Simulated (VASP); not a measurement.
VASP runs on La$_{2}$O$_{3}$ (a-type) share one base input (PBE GGA, plane waves, VASP's PBE PAW potentials (set 64)) and change the settings named in each case.

### INCAR
```
PREC=Accurate
SYSTEM=La2O3
LMAXMIX=6
LCHARG=.FALSE.
LWAVE=.FALSE.
ISIF=2   # forces and stress, cell fixed
LREAL=.FALSE.
EDIFF=1E-7   # SCF stop (eV)
ENCUT=700   # plane-wave cut-off (eV)
ISMEAR=0
SIGMA=0.05   # width (eV)
ALGO=Normal   # blocked Davidson
LASPH=.TRUE.
GGA=PE
NELM=100   # most electronic steps
```

File POSCAR:
```
La2O3
1
    1.9700000000    -3.4121400000     0.0000000000
    1.9700000000     3.4121400000     0.0000000000
    0.0000000000     0.0000000000     6.1300000000
La O
2 3
Direct
  0.3333330000   0.6666670000   0.2470000000
  0.6666670000   0.3333330000   0.7530000000
  0.0000000000   0.0000000000   0.0000000000
  0.3333330000   0.6666670000   0.6470000000
  0.6666670000   0.3333330000   0.3530000000
```

KPOINTS:
```
Automatic mesh
0
Gamma
5 5 3
0 0 0
```

POTCAR, in this order: La O (PBE.64 set). Program: vasp_std.

| change | electronic steps |
|---|---|
| base run | 17 |
| LOPTICS = .TRUE., NBANDS = 21, NEDOS = 601 | 17 |
| LOPTICS = .TRUE., NBANDS = 22, NEDOS = 601 | 17 |
| LOPTICS = .TRUE., NBANDS = 24, NEDOS = 601 | 17 |
| LOPTICS = .TRUE., NBANDS = 28, NEDOS = 601 | 18 |
| LOPTICS = .TRUE., NBANDS = 36, NEDOS = 601 | 18 |
| LOPTICS = .TRUE., NBANDS = 52, NEDOS = 601 | 16 |
| LOPTICS = .TRUE., NBANDS = 84, NEDOS = 601 | 16 |
| LOPTICS = .TRUE., NBANDS = 148, NEDOS = 601 | 16 |

The compound is La2O3 in the a-type structure. The cell was not relaxed at this level.
